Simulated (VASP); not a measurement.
# CdO3 (P6_3/mmc) in VASP: further runs

Runs on CdO3. Level: PBE. Tasks: single point, relaxation of cell and atoms.

Program: VASP 6.6.1. These are calculated values, not measurements. Logs are shortened: lines on timing, memory, paths and dates and some standing lists are left out, and cuts for length are marked.

## (1) Starting point

It takes space group P6_3/mmc (No. 194, hexagonal). Conventional cell: a = 4.570 Å, b = 4.570 Å, c = 5.160 Å, α = 90.00°, β = 90.00°, γ = 120.00°. Around Cd (site symmetry -6m2) lie 6 O at 2.29 Å. Around O (site symmetry mm2) lie 2 O at 1.99 Å.

The cell was built by a generator and needn't be a form met in nature.

## (2) Single point, PBE

Contents of INCAR:

```
SYSTEM = CdO3
ALGO = Normal ; EDIFF = 1E-6
ENCUT = 520 ; GGA = PE
ISIF = 2 ; ISMEAR = 0
LASPH = .TRUE. ; LCHARG = .TRUE.
LELF = .TRUE. ; LREAL = .FALSE.
LVHAR = .TRUE. ; LWAVE = .FALSE.
NBANDS = 40 ; NELM = 100
PREC = Accurate ; SIGMA = 0.1
```

Contents of KPOINTS:

```
k-points
0
G
  9 9 8
  0 0 0
```

Contents of POSCAR:

```
CdO3
1.0
    4.5701136585      0.0000000000      0.0000000000
   -2.2850568292      3.9578345264      0.0000000000
    0.0000000000      0.0000000000      5.1597441870
Cd O
2 6
Direct
    0.3333333333      0.6666666667      0.2500000000
    0.6666666667      0.3333333333      0.7500000000
    0.8119259680      0.6238519360      0.2500000000
    0.1880740320      0.8119259680      0.7500000000
    0.3761480640      0.1880740320      0.2500000000
    0.1880740320      0.3761480640      0.7500000000
    0.8119259680      0.1880740320      0.2500000000
    0.6238519360      0.8119259680      0.7500000000
```

Potentials or basis: VASP PAW PBE potentials, release 64 (Cd, O).

Launch:

```sh
$ cat potpaw_PBE.64/Cd/POTCAR potpaw_PBE.64/O/POTCAR > POTCAR
$ mpirun -np 1 vasp_std > vasp.out
```

OUTCAR:

```text
SYSTEM = CdO3
   EDIFF = 1E-6
   ENCUT = 520
   GGA = PE
   ISIF = 2
   ISMEAR = 0
   LASPH = .TRUE.
   LREAL = .FALSE.
   NELM = 100
   PREC = Accurate

 ion  position               nearest neighbor table
   1  0.333  0.667  0.250-   5 2.29   3 2.29   7 2.29   7 2.29   5 2.29   3 2.29   4 2.82   4 2.82
                             6 2.82   6 2.82   8 2.82   8 2.82   2 3.69   2 3.69   2 3.69   2 3.69
   2  0.667  0.333  0.750-   8 2.29   6 2.29   4 2.29   4 2.29   8 2.29   6 2.29   7 2.82   7 2.82
                             3 2.82   3 2.82   5 2.82   5 2.82   1 3.69   1 3.69   1 3.69   1 3.69
   3  0.812  0.624  0.250-   1 2.29   1 2.29   2 2.82   2 2.82
   4  0.188  0.812  0.750-   2 2.29   2 2.29   1 2.82   1 2.82
   5  0.376  0.188  0.250-   1 2.29   1 2.29   2 2.82   2 2.82
   6  0.188  0.376  0.750-   2 2.29   2 2.29   1 2.82   1 2.82
   7  0.812  0.188  0.250-   1 2.29   1 2.29   2 2.82   2 2.82
   8  0.624  0.812  0.750-   2 2.29   2 2.29   1 2.82   1 2.82

  LATTYP: Found a hexagonal cell.
 ALAT       =     4.5701136585
 C/A-ratio  =     1.1290187887

  Lattice vectors:

 A1 = (   4.5701136585,   0.0000000000,   0.0000000000)
 A2 = (  -2.2850568292,   3.9578345264,   0.0000000000)
 A3 = (   0.0000000000,   0.0000000000,   5.1597441870)

Analysis of symmetry for initial positions (statically):
=====================================================================
 Subroutine PRICEL returns:
 Original cell was already a primitive cell.

 Routine SETGRP: Setting up the symmetry group for a
 hexagonal supercell.

 Subroutine GETGRP returns: Found 24 space group operations
 (whereof 12 operations were pure point group operations)
 out of a pool of 24 trial point group operations.

The static configuration has the point symmetry D_3d.
 The point group associated with its full space group is D_6h.

Analysis of symmetry for dynamics (positions and initial velocities):
=====================================================================
 Subroutine PRICEL returns:
 Original cell was already a primitive cell.

 Routine SETGRP: Setting up the symmetry group for a
 hexagonal supercell.

 Subroutine GETGRP returns: Found 24 space group operations
 (whereof 12 operations were pure point group operations)
 out of a pool of 24 trial point group operations.

The dynamic configuration has the point symmetry D_3d.
 The point group associated with its full space group is D_6h.

 Subroutine INISYM returns: Found 24 space group operations
 (whereof 12 operations are pure point group operations),
 and found     1 'primitive' translations

----------------------------------------------------------------------------------------

                                     Primitive cell

  volume of cell :      93.3282

  direct lattice vectors                    reciprocal lattice vectors
     4.570113659  0.000000000  0.000000000     0.218812939  0.126331709  0.000000000
    -2.285056829  3.957834526  0.000000000     0.000000000  0.252663418  0.000000000
     0.000000000  0.000000000  5.159744187     0.000000000  0.000000000  0.193808058

  length of vectors
     4.570113659  4.570113658  5.159744187     0.252663418  0.252663418  0.193808058

  position of ions in fractional coordinates (direct lattice)
     0.333333333  0.666666667  0.250000000
     0.666666667  0.333333333  0.750000000
     0.811925968  0.623851936  0.250000000
     0.188074032  0.811925968  0.750000000
     0.376148064  0.188074032  0.250000000
     0.188074032  0.376148064  0.750000000
     0.811925968  0.188074032  0.250000000
     0.623851936  0.811925968  0.750000000

  ion indices of the primitive-cell ions
   primitive index   ion index
                 1           1
                 2           2
                 3           3
                 4           4
                 5           5
                 6           6
                 7           7
                 8           8

----------------------------------------------------------------------------------------

 KPOINTS: k-points

Automatic generation of k-mesh.
 Grid dimensions read from file:
 generate k-points for:    9    9    8

 Generating k-lattice:

  Cartesian coordinates                     Fractional coordinates (reciprocal lattice)
     0.024312549  0.014036857  0.000000000     0.111111111  0.000000000  0.000000000
     0.000000000  0.028073713  0.000000000     0.000000000  0.111111111  0.000000000
     0.000000000  0.000000000  0.024226007     0.000000000  0.000000000  0.125000000

  Length of vectors
     0.028073713  0.028073713  0.024226007

  Shift w.r.t. Gamma in fractional coordinates (k-lattice)
     0.000000000  0.000000000  0.000000000

 Subroutine IBZKPT returns following result:
 ===========================================

 Found     60 irreducible k-points:

 Following reciprocal coordinates:
            Coordinates               Weight
  0.000000  0.000000  0.000000      1.000000
  0.111111 -0.000000  0.000000      6.000000
  0.222222 -0.000000  0.000000      6.000000
  0.333333 -0.000000  0.000000      6.000000
  0.444444 -0.000000  0.000000      6.000000
  0.111111  0.111111  0.000000      6.000000
[... 16 lines left out ...]
  0.333333  0.222222  0.125000     24.000000
  0.333333  0.333333  0.125000      4.000000
 [... further k-points ...]
   k-points           NKPTS =     60   k-points in BZ     NKDIM =     60   number of bands    NBANDS=     40
   number of dos      NEDOS =    301   number of ions     NIONS =      8
   total plane-waves  NPLWV =  51840
   dimension x,y,z NGX =    36 NGY =   36 NGZ =   40
   dimension x,y,z NGXF=    72 NGYF=   72 NGZF=   80
   ions per type =               2   6
   NGX,Y,Z   is equivalent  to a cutoff of  13.10, 13.10, 12.89 a.u.
   NGXF,Y,Z  is equivalent  to a cutoff of  26.19, 26.19, 25.78 a.u.
 SYSTEM =  CdO3
   PREC   = accura    normal or accurate (medium, high low for compatibility)
   ISTART =      0    job   : 0-new  1-cont  2-samecut
   ICHARG =      2    charge: 1-file 2-atom 10-const
   ISPIN  =      1    spin polarized calculation?
   LNONCOLLINEAR =      F non collinear calculations
   LSORBIT =      F    spin-orbit coupling
   LASPH  =      T    aspherical Exc in radial PAW
   ENCUT  =  520.0 eV  38.22 Ry    6.18 a.u.   8.50  8.50  9.59*2*pi/ulx,y,z
   NELM   =    100;   NELMIN=  2; NELMDL= -5     # of ELM steps
   EDIFF  = 0.1E-05   stopping-criterion for ELM
   LREAL  =      F    real-space projection
   EDIFFG = 0.1E-04   stopping-criterion for IOM
   NSW    =      0    number of steps for IOM
   IBRION =     -1    ionic relax: 0-MD 1-quasi-New 2-CG
   NFREE  =      0    steps in history (QN), initial steepest desc. (CG)
   ISIF   =      2    stress and relaxation
   ISYM   =      2    0-nonsym 1-usesym 2-fastsym
   POTIM  = 0.5000    time-step for ionic-motion
   TEBEG  =    0.0;   TEEND  =   0.0 temperature during run
   PSTRESS=    0.0 pullay stress
   NELECT =      60.0000    total number of electrons
   NUPDOWN=      -1.0000    fix difference up-down
   EMIN   =  10.00;   EMAX   =-10.00  energy-range for DOS
   EFERMI =   0.00;   METHOD = LEGACY
   ISMEAR =     0;   SIGMA  =   0.10  broadening in eV -4-tet -1-fermi 0-gaus
   EFERMI_NEDOS =   21; number of points for ismear=-14 and -15
   IALGO  =     38    algorithm
   IMIX   =      4    mixing-type and parameters
     AMIX     =   0.40;   BMIX     =  1.00
     AMIX_MAG =   1.60;   BMIX_MAG =  1.00
  volume/ion in A,a.u.               =      11.67        78.73
  Fermi-wavevector in a.u.,A,eV,Ry     =   1.412931  2.670053 27.162321  1.996374
  Thomas-Fermi vector in A             =   2.534629
   LORBIT       =      0    0 simple, 1 ext, 2 COOP (PROOUT), +10 PAW based schemes
   GGA     = PE    functional components
   LHFCALC =     F    Hartree Fock is set to
   AEXX    =    0.0000 exact exchange contribution
   IVDW    =     0    specifies the selected vdW correction
   LEPSILON=     F    determine dielectric tensor
   LRPA    =     F    only Hartree local field effects (RPA)
 non-spin polarized calculation
 Gauss-broadening in eV      SIGMA  =   0.10
  energy-cutoff  :      520.00
  volume of cell :       93.33
 maximum number of plane-waves:      2539
 NGX is ok and might be reduce to    36
   NGX = 17   NGY = 17   NGZ = 19

 number of electron      60.0000012 magnetization

 Free energy of the ion-electron system (eV)
  ---------------------------------------------------
  ext. energy  EPLUGINS =         0.00000000
  ---------------------------------------------------
  free energy    TOTEN  =       -25.59355304 eV

  energy without entropy =      -25.53095303  energy(sigma->0) =      -25.56225304

 E-fermi :   0.9781     XC(G=0): -11.0593

 val. band max:        0.9742681730   @ k =   0.4444  -0.0000   0.3750
 cond. band min:       0.9782148675   @ k =   0.1111   0.1111   0.2500
 fundamental gap:      0.0039466945
 Fermi energy:         0.9780663887

 k-point     1 :       0.0000    0.0000    0.0000
  band No.  band energies     occupation
      1     -18.3480      2.00000
      2     -17.7926      2.00000
      3     -15.0982      2.00000
      4     -15.0982      2.00000
      5     -14.9332      2.00000
      6     -14.9332      2.00000
[... 32 lines left out ...]
     39      13.8097      0.00000
     40      13.8097      0.00000

 k-point     2 :       0.1111   -0.0000    0.0000
  band No.  band energies     occupation
      1     -18.2990      2.00000
      2     -17.7631      2.00000
      3     -15.1780      2.00000
      4     -15.0997      2.00000
      5     -14.9720      2.00000
      6     -14.9117      2.00000
[... 32 lines left out ...]
     39      13.3246      0.00000
     40      13.4999      0.00000

 k-point     3 :       0.2222   -0.0000    0.0000
  band No.  band energies     occupation
      1     -18.1616      2.00000
      2     -17.6886      2.00000
      3     -15.3744      2.00000
      4     -15.0985      2.00000
      5     -15.0859      2.00000
      6     -14.8606      2.00000
[... 32 lines left out ...]
     39      12.3834      0.00000
     40      13.0140      0.00000

 k-point     4 :       0.3333   -0.0000    0.0000
  band No.  band energies     occupation
      1     -17.9692      2.00000
      2     -17.6130      2.00000
      3     -15.6007      2.00000
      4     -15.2350      2.00000
      5     -15.0927      2.00000
      6     -14.8064      2.00000
[... 32 lines left out ...]
     39      11.4802      0.00000
     40      12.6232      0.00000
[... 772 lines left out ...]
     39      11.6481      0.00000
     40      12.2644      0.00000

 k-point    23 :       0.3333    0.2222    0.1250
  band No.  band energies     occupation
      1     -17.7095      2.00000
      2     -17.5834      2.00000
      3     -15.7843      2.00000
      4     -15.3221      2.00000
      5     -15.0552      2.00000
      6     -14.9294      2.00000
[... 32 lines left out ...]
     39      11.2441      0.00000
     40      12.4284      0.00000

 k-point    24 :       0.3333    0.3333    0.1250
  band No.  band energies     occupation
      1     -17.6181      2.00000
      2     -17.6181      2.00000
      3     -15.8231      2.00000
      4     -15.2947      2.00000
      5     -15.0229      2.00000
      6     -15.0229      2.00000
[... 32 lines left out ...]
     39      11.1196      0.00000
     40      12.8562      0.00000

 [... further k-points ...]
[... 5 lines left out ...]
  --------------------------------------------------------------------------------------
  -------------------------------------------------------------------------------------
  Total        0.7646011      0.7646011      0.1453495      0.0000000     -0.0000000      0.0000000
  in kB       13.1260089     13.1260089      2.4952334      0.0000000     -0.0000000      0.0000000
  external PRESSURE =       9.5824170 kB  Pullay stress =       0.0000000 kB

 VOLUME and BASIS-vectors are now :
 -----------------------------------------------------------------------------
  energy-cutoff  :      520.00
  volume of cell :       93.33
      direct lattice vectors                 reciprocal lattice vectors
     4.570113659  0.000000000  0.000000000     0.218812939  0.126331709  0.000000000
    -2.285056829  3.957834526  0.000000000     0.000000000  0.252663418  0.000000000
     0.000000000  0.000000000  5.159744187     0.000000000  0.000000000  0.193808058

 POSITION                                       TOTAL-FORCE (eV/Angst)
 -----------------------------------------------------------------------------------
     -0.00000      2.63856      1.28994         0.000000     -0.000000      0.000000
      2.28506      1.31928      3.86981         0.000000     -0.000000      0.000000
      2.28506      2.46910      1.28994         0.000000      0.015966      0.000000
     -0.99578      3.21347      3.86981        -0.013827      0.007983     -0.000000
      1.28928      0.74437      1.28994        -0.013827     -0.007983      0.000000
      0.00000      1.48873      3.86981        -0.000000     -0.015966     -0.000000
      3.28083      0.74437      1.28994         0.013827     -0.007983      0.000000
      0.99578      3.21347      3.86981         0.013827      0.007983      0.000000
 -----------------------------------------------------------------------------------
    total drift:                                0.000000     -0.000000      0.000000

  FREE ENERGIE OF THE ION-ELECTRON SYSTEM (eV)
  ---------------------------------------------------
  free  energy   TOTEN  =       -25.5935530402 eV

  energy  without entropy=      -25.5309530318  energy(sigma->0) =      -25.56225304
```

Wall time 4 min (1 thread of AMD EPYC 7R43 (Zen 3), shared host); peak memory 0.28 GiB.

Results:

* Free energy: -25.5936 eV
* Pressure: 1.0 GPa
* Largest force: 0.016 eV/Å
* Band gap on the k mesh: none (metal or under the smearing width)

Forces in eV/Å, atoms in the order of the input:
```
Cd   0.000  0.000  0.000
Cd   0.000  0.000  0.000
O    0.000  0.016  0.000
O   -0.014  0.008  0.000
O   -0.014 -0.008  0.000
O    0.000 -0.016  0.000
O    0.014 -0.008  0.000
O    0.014  0.008  0.000
```

## (3) Relaxation of cell and atoms, PBE

This run uses another cell than the first one, of 11.58 Å³/atom, 0.993 times its volume.

Contents of INCAR:

```
PREC = Accurate
ENCUT = 600
EDIFF = 1E-6
ISMEAR = 0
SIGMA = 0.1
LREAL = False
LASPH = True
NELM = 100
ALGO = Normal
ISIF = 3
LWAVE = False
LCHARG = False
GGA = PE
IBRION = 2
NSW = 100
EDIFFG = -0.01
```

Contents of KPOINTS:

```
Automatic mesh
0
Gamma
  9 9 8
```

Contents of POSCAR:

```
CdO3
1.0
    4.6265365679      0.0000000000      0.0000000000
   -2.3132682839      4.0066981993      0.0000000000
    0.0000000000      0.0000000000      4.9973167862
Cd O
2 6
Direct
    0.3333333333      0.6666666667      0.2500000000
    0.6666666667      0.3333333333      0.7500000000
    0.8088806806      0.6177613612      0.2500000000
    0.1911193194      0.8088806806      0.7500000000
    0.3822386388      0.1911193194      0.2500000000
    0.1911193194      0.3822386388      0.7500000000
    0.8088806806      0.1911193194      0.2500000000
    0.6177613612      0.8088806806      0.7500000000
```

Potentials or basis: VASP PAW PBE potentials, release 64 (Cd, O).

Launch:

```sh
$ cat potpaw_PBE.64/Cd/POTCAR potpaw_PBE.64/O/POTCAR > POTCAR
$ mpirun -np 1 vasp_std > vasp.out
```

Run time: 10 min. Hardware: 1 thread of AMD EPYC 9R45 (Zen 5), shared host; peak memory 0.35 GiB.

It converged, with:

- Free energy: -25.6030 eV
- Relaxed volume: 11.69 Å³/atom
- Relaxed cell: a = 4.626 Å, b = 4.626 Å, c = 5.045 Å, α = 90.00°, β = 90.00°, γ = 120.00°
- Space group after relaxing (to 0.05 Å): P6_3/mmc (No. 194)
- Energy gained by relaxing: 0.3 meV/atom
- Ionic steps: 11
- Pressure after relaxing: 0.0 GPa
- Largest force after relaxing: 0.008 eV/Å
- Band gap on the k mesh: none (metal or under the smearing width)

Forces in eV/Å, atoms in the order of the input:
```
Cd   0.000  0.000  0.000
Cd   0.000  0.000  0.000
O    0.000  0.008  0.000
O   -0.007  0.004  0.000
O   -0.007 -0.004  0.000
O    0.000 -0.008  0.000
O    0.007 -0.004  0.000
O    0.007  0.004  0.000
```

The path:
```csv
step,energy change (eV),largest force (eV/Å),pressure (GPa),volume (Å³)
1,0.0000,0.0243,0.73,92.64
2,-0.0012,0.0263,-0.21,93.35
3,-0.0013,0.0142,-0.01,93.18
4,-0.0013,0.0127,0.06,93.15
5,-0.0013,0.0137,0.05,93.16
6,-0.0016,0.0067,0.02,93.25
7,-0.0018,0.0021,0.00,93.35
8,-0.0019,0.0199,-0.01,93.56
9,-0.0019,0.0140,-0.02,93.50
10,-0.0020,0.0126,0.01,93.50
11,-0.0023,0.0081,0.01,93.52
```

Final structure:
```cif
data_structure
_symmetry_space_group_name_H-M 'P 1'
_symmetry_Int_Tables_number 1
_cell_length_a 4.6265
_cell_length_b 4.6265
_cell_length_c 5.0449
_cell_angle_alpha 90.000
_cell_angle_beta 90.000
_cell_angle_gamma 120.000
_cell_volume 93.52
loop_
_atom_site_label
_atom_site_type_symbol
_atom_site_fract_x
_atom_site_fract_y
_atom_site_fract_z
_atom_site_occupancy
Cd1 Cd 0.33333 0.66667 0.25000 1
Cd2 Cd 0.66667 0.33333 0.75000 1
O1 O 0.80909 0.61819 0.25000 1
O2 O 0.19091 0.80909 0.75000 1
O3 O 0.38181 0.19091 0.25000 1
O4 O 0.19091 0.38181 0.75000 1
O5 O 0.80909 0.19091 0.25000 1
O6 O 0.61819 0.80909 0.75000 1
```

Levels at points of the mesh, in eV from the Fermi level:
| k point | band 27 | band 28 | band 29 | band 30 | band 31 | band 32 | band 33 | band 34 |
| --- | --- | --- | --- | --- | --- | --- | --- | --- |
| (0.00, 0.00, 0.00) | -0.38 | -0.38 | -0.06 | 0.26 | 1.29 | 1.29 | 1.33 | 1.33 |
| (0.00, 0.00, 0.50) | -0.74 | -0.74 | 0.10 | 0.10 | 1.31 | 1.31 | 1.31 | 1.31 |
